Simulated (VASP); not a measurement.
# A VASP study of MnSi (Brownleeite) (optB86b-vdW + U): structure first, properties next, part 3 of 11

How well does optB86b-vdW + U reproduce what experiment finds for MnSi (Brownleeite)? The cell is relaxed first, and properties follow on it. The start is a cell from a database of measured crystal structures.

VASP 6.6.1; optB86b-vdW, DFT+U (Mn d 4 eV), spin-polarised from a ferromagnetic start; plane waves and PAW (Mn_pv, Si).

Still holding for the runs below: The magnetic state follows from one typed start and may not be the lowest. The k-mesh is coarse for a metal. A U on the itinerant d states of such a compound is hard to justify; it moves the bands at the Fermi level and favours large moments.

So far, moment of the cell, from the last line of the log (μB): step 2 (relaxing cell and atoms (optB86b-vdW + U)) 13.6.

**3. Second relaxation**

The basis stayed that of the start cell while the cell moved. A rerun from the cell reached resets it; the error of the finite cutoff stays.

Contents of INCAR:

```
SYSTEM = MnSi
PREC = Accurate
ENCUT = 400
EDIFF = 1E-06
NELM = 100
ISMEAR = 0
SIGMA = 0.05
LREAL = .FALSE.
ALGO = Normal
GGA = MK
AGGAC = 0
LUSE_VDW = .TRUE.
PARAM1 = 0.1234
PARAM2 = 1
LASPH = .TRUE.
NBANDS = 56
ISPIN = 2
MAGMOM = 4 4 4 4 0 0 0 0
LDAU = .TRUE.
LDAUTYPE = 2
LDAUL = 2 -1
LDAUU = 4 0
LDAUJ = 0 0
LDAUPRINT = 1
LMAXMIX = 4
LORBIT = 11
LWAVE = .FALSE.
LCHARG = .FALSE.
KPAR = 4
IBRION = 2
NSW = 60
ISIF = 3
EDIFFG = -0.01
```

Contents of POSCAR:

```
MnSi
1.0
    4.8948674307      0.0000000000      0.0000000000
    0.0000000000      4.8948674307      0.0000000000
    0.0000000000      0.0000000000      4.8948674307
Mn Si
4 4
Direct
    0.1442991741      0.1442991741      0.1442991741
    0.3557008259      0.8557008259      0.6442991741
    0.6442991741      0.3557008259      0.8557008259
    0.8557008259      0.6442991741      0.3557008259
    0.8440958379      0.8440958379      0.8440958379
    0.6559041621      0.1559041621      0.3440958379
    0.3440958379      0.6559041621      0.1559041621
    0.1559041621      0.3440958379      0.6559041621
```

Contents of KPOINTS:

```
Automatic mesh
0
Gamma
5 5 5
0 0 0
```

The projector-augmented-wave data sets are Mn_pv and Si (PBE family, release 64).

On the command line:

```sh
$ mpirun -np 4 vasp_std
```

Log:

```text
[banner, memory and clock lines left out]
running    4 mpi-ranks, on    1 nodes
 distrk:  each k-point on    1 cores,    4 groups
 distr:  one band on    1 cores,    1 groups

 POSCAR found type information on POSCAR MnSi
 POSCAR found :  2 types and       8 ions
 [... a notice as in an earlier step ...]

 [... a notice as in an earlier step ...]

 LDA part: xc-table for (Slater+PW92), standard interpolation
 POSCAR, INCAR and KPOINTS ok, starting setup
 FFT: planning ... GRIDC
 FFT: planning ... GRID_SOFT
 FFT: planning ... GRID
 WAVECAR not read
 entering main loop
       N       E                     dE             d eps       ncg     rms          rms(c)
DAV:   1     0.704802990825E+03    0.70480E+03   -0.30574E+04  2592   0.114E+03
DAV:   2     0.154640203573E+02   -0.68934E+03   -0.64784E+03  2480   0.371E+02
DAV:   3    -0.307153344063E+02   -0.46179E+02   -0.44435E+02  2712   0.108E+02
DAV:   4    -0.317776877746E+02   -0.10624E+01   -0.10564E+01  2872   0.157E+01
DAV:   5    -0.317942023418E+02   -0.16515E-01   -0.16513E-01  2688   0.221E+00    0.265E+01
DAV:   6    -0.334104531152E+02   -0.16163E+01   -0.45942E+01  2648   0.568E+01    0.313E+01
DAV:   7    -0.294551216599E+02    0.39553E+01   -0.13347E+01  2656   0.319E+01    0.110E+01
DAV:   8    -0.298265729584E+02   -0.37145E+00   -0.88157E-01  3000   0.419E+00    0.643E+00
DAV:   9    -0.297006645913E+02    0.12591E+00   -0.30881E-01  2984   0.365E+00    0.465E+00
DAV:  10    -0.298114424618E+02   -0.11078E+00   -0.89058E-02  2744   0.203E+00    0.260E+00
DAV:  11    -0.298565779741E+02   -0.45136E-01   -0.32258E-02  3048   0.109E+00    0.651E-01
DAV:  12    -0.298590598300E+02   -0.24819E-02   -0.51407E-03  2688   0.328E-01    0.394E-01
DAV:  13    -0.298601626035E+02   -0.11028E-02   -0.53054E-04  2880   0.118E-01    0.156E-01
DAV:  14    -0.298602273843E+02   -0.64781E-04   -0.11310E-04  2936   0.626E-02    0.104E-01
DAV:  15    -0.298602237795E+02    0.36047E-05   -0.99096E-05  2760   0.538E-02    0.789E-02
DAV:  16    -0.298602764250E+02   -0.52645E-04   -0.28065E-05  2568   0.364E-02    0.344E-02
DAV:  17    -0.298602869584E+02   -0.10533E-04   -0.90262E-06  2688   0.156E-02    0.121E-02
DAV:  18    -0.298602888346E+02   -0.18763E-05   -0.13504E-06  1848   0.530E-03    0.298E-03
DAV:  19    -0.298602892316E+02   -0.39701E-06   -0.19068E-07  1384   0.228E-03
   1 F= -.29860289E+02 E0= -.29856781E+02  d E =-.298603E+02  mag=    13.5638
 curvature:   0.00 expect dE= 0.000E+00 dE for cont linesearch  0.000E+00
 trial: gam= 0.00000 g(F)=  0.193E-04 g(S)=  0.644E-03 ort = 0.000E+00 (trialstep = 0.100E+01)
 search vector abs. value=  0.664E-03
 bond charge predicted
       N       E                     dE             d eps       ncg     rms          rms(c)
DAV:   1    -0.298756079213E+02   -0.15319E-01   -0.17533E-01  2648   0.359E+00    0.118E+00
DAV:   2    -0.298645719149E+02    0.11036E-01   -0.72176E-02  2680   0.251E+00    0.125E+00
DAV:   3    -0.298610714495E+02    0.35005E-02   -0.64055E-03  2680   0.788E-01    0.199E-01
DAV:   4    -0.298607196919E+02    0.35176E-03   -0.74213E-04  2896   0.164E-01    0.107E-01
DAV:   5    -0.298605924136E+02    0.12728E-03   -0.47006E-04  2672   0.108E-01    0.308E-02
DAV:   6    -0.298605884691E+02    0.39445E-05   -0.20312E-05  2600   0.213E-02    0.188E-02
DAV:   7    -0.298605895210E+02   -0.10518E-05   -0.46508E-06  2496   0.116E-02    0.879E-03
DAV:   8    -0.298605894773E+02    0.43623E-07   -0.43367E-07  1504   0.324E-03
   2 F= -.29860589E+02 E0= -.29857239E+02  d E =-.300246E-03  mag=    13.5558
 trial-energy change:   -0.000300  1 .order   -0.000295   -0.000664    0.000073
 step:   0.9044(harm=  0.9009)  dis= 0.00022  next Energy=   -29.860593 (dE=-0.304E-03)
 reached required accuracy - stopping structural energy minimisation
```

Run time: 80 s. Hardware: 4 MPI ranks of Intel Xeon 6975P-C (Granite Rapids), shared host; peak memory 1.8 GiB.

OUTCAR, selected parts (step 3):

```text
  LATTYP: Found a simple cubic cell.
 ALAT       =     4.8948674307

 Found     11 irreducible k-points:

   dimension x,y,z NGX =    32 NGY =   32 NGZ =   32
   dimension x,y,z NGXF=    64 NGYF=   64 NGZF=   64

   ENCUT  =  400.0 eV  29.40 Ry    5.42 a.u.   7.98  7.98  7.98*2*pi/ulx,y,z

   NELECT =      68.0000    total number of electrons

atom =   1  type =  1  l = 2

 onsite density matrix

spin component  1

  0.8849 -0.0096 -0.0030 -0.0096 -0.0004
 -0.0096  0.8849  0.0018 -0.0096 -0.0024
 -0.0030  0.0018  0.8768  0.0012 -0.0000
 -0.0096 -0.0096  0.0012  0.8849  0.0028
 -0.0004 -0.0024 -0.0000  0.0028  0.8768

spin component  2

  0.1211  0.0066 -0.0046  0.0066  0.0118
  0.0066  0.1211 -0.0080  0.0066 -0.0099
 -0.0046 -0.0080  0.1439  0.0125  0.0000
  0.0066  0.0066  0.0125  0.1211 -0.0020
  0.0118 -0.0099  0.0000 -0.0020  0.1439

 occupancies and eigenvectors

  o =  0.1079  v =  0.0000  0.0000  0.0000  0.0000  0.0000 -0.0369 -0.6302 -0.3757  0.6671 -0.1240      0.0000  0.0000  0.0000  0.0000  0.0000  0.0000  0.0000  0.0000  0.0000  0.0000
  o =  0.1079  v =  0.0000  0.0000  0.0000  0.0000  0.0000  0.7490 -0.4065  0.1240 -0.3425 -0.3757      0.0000  0.0000  0.0000  0.0000  0.0000  0.0000  0.0000  0.0000  0.0000  0.0000
  o =  0.1342  v =  0.0000  0.0000  0.0000  0.0000  0.0000  0.5774  0.5774  0.0000  0.5774 -0.0000      0.0000  0.0000  0.0000  0.0000  0.0000  0.0000  0.0000  0.0000  0.0000  0.0000
  o =  0.1506  v =  0.0000  0.0000  0.0000  0.0000  0.0000 -0.3159  0.0996  0.5020  0.2164 -0.7691      0.0000  0.0000  0.0000  0.0000  0.0000  0.0000  0.0000  0.0000  0.0000  0.0000
  o =  0.1506  v =  0.0000  0.0000  0.0000  0.0000  0.0000  0.0674 -0.3073  0.7691  0.2399  0.5020      0.0000  0.0000  0.0000  0.0000  0.0000  0.0000  0.0000  0.0000  0.0000  0.0000
  o =  0.8657  v = -0.5774 -0.5774 -0.0000 -0.5774 -0.0000  0.0000  0.0000  0.0000  0.0000  0.0000      0.0000  0.0000  0.0000  0.0000  0.0000  0.0000  0.0000  0.0000  0.0000  0.0000
  o =  0.8760  v =  0.0533  0.1030  0.2109 -0.1563  0.9579  0.0000  0.0000  0.0000  0.0000  0.0000      0.0000  0.0000  0.0000  0.0000  0.0000  0.0000  0.0000  0.0000  0.0000  0.0000
  o =  0.8760  v = -0.1497  0.1210 -0.9579  0.0287  0.2109  0.0000  0.0000  0.0000  0.0000  0.0000      0.0000  0.0000  0.0000  0.0000  0.0000  0.0000  0.0000  0.0000  0.0000  0.0000
  o =  0.8953  v =  0.1659 -0.7615 -0.0638  0.5956  0.1839  0.0000  0.0000  0.0000  0.0000  0.0000      0.0000  0.0000  0.0000  0.0000  0.0000  0.0000  0.0000  0.0000  0.0000  0.0000
  o =  0.8953  v =  0.7835 -0.2481 -0.1839 -0.5354 -0.0638  0.0000  0.0000  0.0000  0.0000  0.0000      0.0000  0.0000  0.0000  0.0000  0.0000  0.0000  0.0000  0.0000  0.0000  0.0000

atom =   2  type =  1  l = 2

 onsite density matrix

spin component  1

  0.8849  0.0096 -0.0030  0.0096 -0.0004
  0.0096  0.8849 -0.0018 -0.0096  0.0024
 -0.0030 -0.0018  0.8768 -0.0012 -0.0000
  0.0096 -0.0096 -0.0012  0.8849 -0.0028
 -0.0004  0.0024 -0.0000 -0.0028  0.8768

spin component  2

  0.1211 -0.0066 -0.0046 -0.0066  0.0118
 -0.0066  0.1211  0.0080  0.0066  0.0099
 -0.0046  0.0080  0.1439 -0.0125  0.0000
 -0.0066  0.0066 -0.0125  0.1211  0.0020
  0.0118  0.0099  0.0000  0.0020  0.1439

 occupancies and eigenvectors

  o =  0.1079  v =  0.0000  0.0000  0.0000  0.0000  0.0000 -0.6384 -0.6599  0.0725  0.0216  0.3890      0.0000  0.0000  0.0000  0.0000  0.0000  0.0000  0.0000  0.0000  0.0000  0.0000
  o =  0.1079  v =  0.0000  0.0000  0.0000  0.0000  0.0000 -0.3934  0.3561 -0.3890 -0.7496  0.0725      0.0000  0.0000  0.0000  0.0000  0.0000  0.0000  0.0000  0.0000  0.0000  0.0000
  o =  0.1342  v =  0.0000  0.0000  0.0000  0.0000  0.0000 -0.5774  0.5774 -0.0000  0.5774  0.0000      0.0000  0.0000  0.0000  0.0000  0.0000  0.0000  0.0000  0.0000  0.0000  0.0000
  o =  0.1506  v =  0.0000  0.0000  0.0000  0.0000  0.0000  0.3099  0.2339 -0.0754  0.0761  0.9153      0.0000  0.0000  0.0000  0.0000  0.0000  0.0000  0.0000  0.0000  0.0000  0.0000
  o =  0.1506  v =  0.0000  0.0000  0.0000  0.0000  0.0000 -0.0911  0.2229  0.9153 -0.3140  0.0754      0.0000  0.0000  0.0000  0.0000  0.0000  0.0000  0.0000  0.0000  0.0000  0.0000
  o =  0.8657  v =  0.5774 -0.5774  0.0000 -0.5774  0.0000  0.0000  0.0000  0.0000  0.0000  0.0000      0.0000  0.0000  0.0000  0.0000  0.0000  0.0000  0.0000  0.0000  0.0000  0.0000
  o =  0.8760  v =  0.1540  0.1111  0.9732  0.0429 -0.1225  0.0000  0.0000  0.0000  0.0000  0.0000      0.0000  0.0000  0.0000  0.0000  0.0000  0.0000  0.0000  0.0000  0.0000  0.0000
  o =  0.8760  v = -0.0394  0.1137 -0.1225 -0.1531 -0.9732  0.0000  0.0000  0.0000  0.0000  0.0000      0.0000  0.0000  0.0000  0.0000  0.0000  0.0000  0.0000  0.0000  0.0000  0.0000
  o =  0.8953  v = -0.2765  0.5127  0.0438 -0.7892  0.1897  0.0000  0.0000  0.0000  0.0000  0.0000      0.0000  0.0000  0.0000  0.0000  0.0000  0.0000  0.0000  0.0000  0.0000  0.0000
  o =  0.8953  v =  0.7516  0.6152 -0.1897  0.1364  0.0438  0.0000  0.0000  0.0000  0.0000  0.0000      0.0000  0.0000  0.0000  0.0000  0.0000  0.0000  0.0000  0.0000  0.0000  0.0000

atom =   3  type =  1  l = 2

 onsite density matrix

spin component  1

  0.8849  0.0096  0.0030 -0.0096  0.0004
  0.0096  0.8849  0.0018  0.0096 -0.0024
  0.0030  0.0018  0.8768 -0.0012 -0.0000
 -0.0096  0.0096 -0.0012  0.8849 -0.0028
  0.0004 -0.0024 -0.0000 -0.0028  0.8768

[...]
o =  0.1342  v =  0.0000  0.0000  0.0000  0.0000  0.0000 -0.5774 -0.5774  0.0000  0.5774  0.0000      0.0000  0.0000  0.0000  0.0000  0.0000  0.0000  0.0000  0.0000  0.0000  0.0000
  o =  0.1506  v =  0.0000  0.0000  0.0000  0.0000  0.0000 -0.1275 -0.1933 -0.9177 -0.3208  0.0346      0.0000  0.0000  0.0000  0.0000  0.0000  0.0000  0.0000  0.0000  0.0000  0.0000
  o =  0.1506  v =  0.0000  0.0000  0.0000  0.0000  0.0000 -0.2968  0.2588  0.0346 -0.0380  0.9177      0.0000  0.0000  0.0000  0.0000  0.0000  0.0000  0.0000  0.0000  0.0000  0.0000
  o =  0.8657  v = -0.5774 -0.5774  0.0000  0.5774  0.0000  0.0000  0.0000  0.0000  0.0000  0.0000      0.0000  0.0000  0.0000  0.0000  0.0000  0.0000  0.0000  0.0000  0.0000  0.0000
  o =  0.8760  v =  0.1589 -0.0818 -0.9751  0.0771 -0.1059  0.0000  0.0000  0.0000  0.0000  0.0000      0.0000  0.0000  0.0000  0.0000  0.0000  0.0000  0.0000  0.0000  0.0000  0.0000
  o =  0.8760  v = -0.0027 -0.1363 -0.1059 -0.1390  0.9751  0.0000  0.0000  0.0000  0.0000  0.0000      0.0000  0.0000  0.0000  0.0000  0.0000  0.0000  0.0000  0.0000  0.0000  0.0000
  o =  0.8953  v =  0.8006 -0.4174  0.1937  0.3832  0.0196  0.0000  0.0000  0.0000  0.0000  0.0000      0.0000  0.0000  0.0000  0.0000  0.0000  0.0000  0.0000  0.0000  0.0000  0.0000
  o =  0.8953  v = -0.0198 -0.6835  0.0196 -0.7032 -0.1937  0.0000  0.0000  0.0000  0.0000  0.0000      0.0000  0.0000  0.0000  0.0000  0.0000  0.0000  0.0000  0.0000  0.0000  0.0000

 E-fermi :   8.9460

 spin component 1
 k-point     1 :       0.0000    0.0000    0.0000
  band No.  band energies     occupation
    ...
     35       5.8375      1.00000
     36       5.8375      1.00000
     37       6.3955      1.00000
     38       6.3955      1.00000
     39       6.3955      1.00000
     40       9.2337      0.00000
     41       9.2337      0.00000
     42       9.2337      0.00000
     43      10.0707      0.00000
     44      10.0707      0.00000
    ...

 k-point     2 :       0.2000    0.0000    0.0000
  band No.  band energies     occupation
    ...
     37       6.3274      1.00000
     38       6.3873      1.00000
     39       7.7224      1.00000
     40       8.2237      1.00000
     41       8.5659      1.00000
     42       9.0199      0.01837
     43       9.2351      0.00000
     44      10.5064      0.00000
     45      10.9902      0.00000
     46      11.0513      0.00000
    ...

 k-point     3 :       0.4000    0.0000    0.0000
  band No.  band energies     occupation
    ...
     38       6.3481      1.00000
     39       7.7196      1.00000
     40       8.0023      1.00000
     41       8.0285      1.00000
     42       8.1127      1.00000
     43      10.1946      0.00000
     44      11.0516      0.00000
     45      11.4788      0.00000
     46      11.4864      0.00000
     47      11.9505      0.00000
    ...

 k-point     4 :       0.2000    0.2000    0.0000
  band No.  band energies     occupation
    ...
     37       6.3441      1.00000
     38       6.7482      1.00000
     39       7.6052      1.00000
     40       8.1657      1.00000
     41       8.4643      1.00000
     42       9.1523      0.00000
     43       9.3917      0.00000
     44       9.8214      0.00000
     45      11.0217      0.00000
     46      11.3597      0.00000
    ...

Total vdW correction in eV:     10.6232726

  Total        0.0263574      0.0263574      0.0263574      0.0000000      0.0000000      0.0000000
  in kB        0.3613054      0.3613054      0.3613054      0.0000000      0.0000000      0.0000000
  external PRESSURE =       0.3613054 kB  Pullay stress =       0.0000000 kB

  energy-cutoff  :      400.00
  volume of cell :      116.88
      direct lattice vectors                 reciprocal lattice vectors
     4.889297023  0.000000000  0.000000000     0.204528380  0.000000000 -0.000000000
    -0.000000000  4.889297023  0.000000000    -0.000000000  0.204528380 -0.000000000
     0.000000000  0.000000000  4.889297023     0.000000000  0.000000000  0.204528380

 POSITION                                       TOTAL-FORCE (eV/Angst)
 -----------------------------------------------------------------------------------
      0.70566      0.70566      0.70566         0.002930      0.002930      0.002930
      1.73899      4.18364      3.15031        -0.002930     -0.002930      0.002930
      3.15031      1.73899      4.18364         0.002930     -0.002930     -0.002930
      4.18364      3.15031      1.73899        -0.002930      0.002930     -0.002930
      4.12728      4.12728      4.12728         0.004195      0.004195      0.004195
      3.20667      0.76202      1.68263        -0.004195     -0.004195      0.004195
      1.68263      3.20667      0.76202         0.004195     -0.004195     -0.004195
      0.76202      1.68263      3.20667        -0.004195      0.004195     -0.004195
 -----------------------------------------------------------------------------------
    total drift:                                0.000001      0.000000      0.000000

  FREE ENERGIE OF THE ION-ELECTRON SYSTEM (eV)
  ---------------------------------------------------
  free  energy   TOTEN  =       -29.8605894773 eV

  energy  without entropy=      -29.8538893533  energy(sigma->0) =      -29.85723942

Total vdW correction in eV:     10.6232189

 total charge
# of ion       s       p       d       tot
------------------------------------------
    1        0.291   6.276   5.035  11.602
    2        0.291   6.276   5.035  11.602
    3        0.291   6.276   5.035  11.602
    4        0.291   6.276   5.035  11.602
    5        0.797   0.816   0.000   1.613
    6        0.797   0.816   0.000   1.613
    7        0.797   0.816   0.000   1.613
    8        0.797   0.816   0.000   1.613
--------------------------------------------------
tot          4.353  28.367  20.140  52.861

 magnetization (x)
# of ion       s       p       d       tot
------------------------------------------
    1        0.004   0.000   3.750   3.754
    2        0.004   0.000   3.750   3.754
    3        0.004   0.000   3.750   3.754
    4        0.004   0.000   3.750   3.754
    5       -0.022  -0.160   0.000  -0.182
    6       -0.022  -0.160   0.000  -0.182
    7       -0.022  -0.160   0.000  -0.182
    8       -0.022  -0.160   0.000  -0.182
--------------------------------------------------
tot         -0.072  -0.641  14.999  14.286

[... 5 parts as in an earlier step ...]

[... 10 further parts left out ...]
```

Step by step:

```tsv
step	energy less that of the first step (eV)	largest force (eV/Å)	pressure (GPa)	volume (Å³)
1	0.0000	0.0087	-0.26	117.28
2	-0.0003	0.0073	0.04	116.88
```

```tsv
conventional cell, symmetrised	before	after	change
a (Å)	4.895	4.889	-0.1 %
b (Å)	4.895	4.889	-0.1 %
c (Å)	4.895	4.889	-0.1 %
volume (Å³/atom)	14.66	14.61	-0.3 %
```

Final coordinates:

```xyz
8
Lattice="4.8893 0.0000 0.0000 0.0000 4.8893 0.0000 0.0000 0.0000 4.8893" Properties=species:S:1:pos:R:3 pbc="T T T"
Mn    0.7057    0.7057    0.7057
Mn    1.7390    4.1836    3.1503
Mn    3.1503    1.7390    4.1836
Mn    4.1836    3.1503    1.7390
Si    4.1273    4.1273    4.1273
Si    3.2067    0.7620    1.6826
Si    1.6826    3.2067    0.7620
Si    0.7620    1.6826    3.2067
```

This step gave:

```
free energy (TOTEN)             : -29.86 eV
energy at zero smearing         : -29.86 eV
Fermi energy                    : 8.946 eV
pressure                        : 0.03613 GPa
SCF cycles over all ionic steps : 27
```

It ends with a largest force of 0.007 eV/Å and a pressure of 0.04 GPa.

[end of part 3 of 11]

[Lines on the potential files, build, host, timing and source positions are cut from VASP's logs without a mark.]

[Logs are printed without paths, hosts, clocks, repeated set-up lines and the standing remarks that a program may print on its own settings, such as how far it seeks lower states.]

[Hosts, paths, dates, database ids (printed as entryN), source tags and the programs' standing remarks are cut or masked in the printed files.]

[A measured line is paired with the nearest computed mode of its activity, which favours agreement.]

[In band tables of VASP the shares of atoms and orbitals are scaled to a sum of 1 inside the atoms' spheres.]
